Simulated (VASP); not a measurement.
Method: LDA (Ceperley-Alder, Perdew-Zunger), VASP's LDA PAW potentials (set 64) (plane waves; VASP).

Input for VASP

**POSCAR**
```
SrPt5
1
    5.4439540000     0.0000000000     0.0000000000
   -2.7219770000     4.7146020000     0.0000000000
    0.0000000000     0.0000000000     4.4019670000
Pt Sr
5 1
Direct
  0.4938110000  -0.0075190000   0.4850320000
  0.5015030000   0.5022140000   0.4823490000
  0.0086370000   0.5045420000   0.5080430000
  0.3193890000   0.6614310000   0.0062750000
  0.6777210000   0.3354620000   0.0073290000
 -0.0010610000   0.0038710000   0.0109710000
```

File KPOINTS:
```
Automatic mesh
0
Gamma
5 5 5
0 0 0
```

**INCAR**
```
ISMEAR = 0
SYSTEM = SrPt5
EDIFF = 1E-6
LCHARG = .FALSE.
LREAL = .FALSE.   # projection in real space or not
SIGMA = 0.1   # width (eV)
ENCUT = 300   # plane-wave cut-off (eV)
NELM = 100
ALGO = Normal   # blocked Davidson
LMAXMIX = 6   # l cut-off of mixed one-centre charges
PREC = Accurate
LASPH = .TRUE.   # aspherical one-centre terms
ISIF = 2
LWAVE = .FALSE.
```

POTCAR, in this order: Pt Sr_sv (LDA.64 set). Program: vasp_std.

What VASP printed:

**OUTCAR**
```
 ion  position               nearest neighbor table
   1  0.494  0.992  0.485-   4 2.62   3 2.65   5 2.65   2 2.69   2 2.75   4 2.78   3 2.80   5 2.81
                             6 3.43   6 3.43   6 3.57   6 3.58
   2  0.502  0.502  0.482-   4 2.64   5 2.64   1 2.69   3 2.69   1 2.75   3 2.76   4 2.81   5 2.82
                             6 3.42   6 3.42   6 3.58   6 3.58
   3  0.009  0.505  0.508-   4 2.64   4 2.65   1 2.65   2 2.69   5 2.70   5 2.70   2 2.76   1 2.80
                             6 3.48   6 3.49   6 3.51   6 3.53
   4  0.319  0.661  0.006-   1 2.62   3 2.64   2 2.64   3 2.65   1 2.78   2 2.81   5 3.03   6 3.10
                             6 3.13   5 3.18   6 3.20   5 3.23
   5  0.678  0.335  0.007-   2 2.64   1 2.65   3 2.70   3 2.70   1 2.81   2 2.82   4 3.03   6 3.08
                             6 3.15   4 3.18   6 3.20   4 3.23
   6  0.999  0.004  0.011-   5 3.08   4 3.10   4 3.13   5 3.15   5 3.20   4 3.20   2 3.42   2 3.42
                             1 3.43   1 3.43   3 3.48   3 3.49   3 3.51   3 3.53   1 3.57   1 3.58
  LATTYP: Found a hexagonal cell.
 ALAT       =     5.4439540000
 C/A-ratio  =     0.8085973908
 Subroutine PRICEL returns:
 Original cell was already a primitive cell.
 Subroutine GETGRP returns: Found  1 space group operations
The static configuration has the point symmetry C_1 .
The dynamic configuration has the point symmetry C_1 .
 Subroutine INISYM returns: Found  1 space group operations
 Subroutine IBZKPT returns following result:
 Found     63 irreducible k-points:

...
```

OSZICAR:
```
       N       E                     dE             d eps       ncg     rms          rms(c)
DAV:   1     0.251230867353E+03    0.25123E+03   -0.22023E+04  4536   0.103E+03
DAV:   2    -0.328671290105E+02   -0.28410E+03   -0.27274E+03  5284   0.262E+02
DAV:   3    -0.451507085938E+02   -0.12284E+02   -0.11964E+02  6360   0.480E+01
DAV:   4    -0.454812601443E+02   -0.33055E+00   -0.32973E+00  6240   0.707E+00
DAV:   5    -0.454865443686E+02   -0.52842E-02   -0.52833E-02  5840   0.896E-01    0.372E+01
DAV:   6    -0.425041662443E+02    0.29824E+01   -0.13200E+01  5040   0.205E+01    0.144E+01
DAV:   7    -0.424964783808E+02    0.76879E-02   -0.31905E+00  4932   0.130E+01    0.818E+00
DAV:   8    -0.422593438793E+02    0.23713E+00   -0.14076E+00  4796   0.965E+00    0.448E+00
DAV:   9    -0.422255839931E+02    0.33760E-01   -0.10569E-01  5160   0.233E+00    0.592E-01
DAV:  10    -0.422256738949E+02   -0.89902E-04   -0.14214E-02  5396   0.802E-01    0.335E-01
DAV:  11    -0.422251387262E+02    0.53517E-03   -0.37101E-03  5016   0.456E-01    0.161E-01
DAV:  12    -0.422251552407E+02   -0.16515E-04   -0.48299E-04  5048   0.160E-01    0.544E-02
DAV:  13    -0.422251395712E+02    0.15670E-04   -0.13044E-04  4872   0.951E-02    0.257E-02
DAV:  14    -0.422251367147E+02    0.28565E-05   -0.30051E-05  5104   0.413E-02    0.118E-02
DAV:  15    -0.422251365796E+02    0.13509E-06   -0.26042E-06  3152   0.121E-02
   1 F= -.42225137E+02 E0= -.42212994E+02  d E =-.242846E-01
```

**OUTCAR**
```
------------------------ aborting loop because EDIFF is reached ----------------------------------------
  FORCE on cell =-STRESS in cart. coord.  units (eV):
  Direction    XX          YY          ZZ          XY          YZ          ZX
  --------------------------------------------------------------------------------------
  Total       -4.6538226     -4.3930645     -7.4070881     -0.1398643      0.1188574     -0.0152639
  in kB      -65.9954728    -62.2976833   -105.0393020     -1.9834033      1.6855073     -0.2164564
  external PRESSURE =     -77.7774860 kB  Pullay stress =       0.0000000 kB
  volume of cell :      112.98
      direct lattice vectors                 reciprocal lattice vectors
     5.443954000  0.000000000  0.000000000     0.183690016  0.106053491  0.000000000
    -2.721977000  4.714602000  0.000000000     0.000000000  0.212106982  0.000000000
     0.000000000  0.000000000  4.401967000     0.000000000  0.000000000  0.227171171
 POSITION                                       TOTAL-FORCE (eV/Angst)
 -----------------------------------------------------------------------------------
     -0.01323      4.67915      2.13509         0.188978      0.843299      0.895716
      1.36314      2.36774      2.12328         0.382834     -0.237095      0.928694
     -1.32633      2.37871      2.23639        -0.766936     -0.585605      0.000410
     -0.06166      3.11838      0.02762         0.361468      0.149827     -0.862720
      2.77636      1.58157      0.03226        -0.241887     -0.038759     -0.854266
      5.42764      0.01825      0.04829         0.075543     -0.131667     -0.107835
 -----------------------------------------------------------------------------------
    total drift:                               -0.000173     -0.000161     -0.000281
  FREE ENERGIE OF THE ION-ELECTRON SYSTEM (eV)
  ---------------------------------------------------
  free  energy   TOTEN  =       -42.2251365796 eV

  energy  without entropy=      -42.2008520216  energy(sigma->0) =      -42.21299430
```
(Selected blocks of OUTCAR.)

At this cut-off the stress carries a Pulay error, which pulls relaxed volumes low.

The structure comes from a measured SrPt5 entry (P6/mmm) of the Crystallography Open Database, whose conditions weren't checked. The cell was scaled from the entry's and not relaxed at this level, so the pressure isn't that of the measured cell. Atoms are displaced at random from their ideal sites.
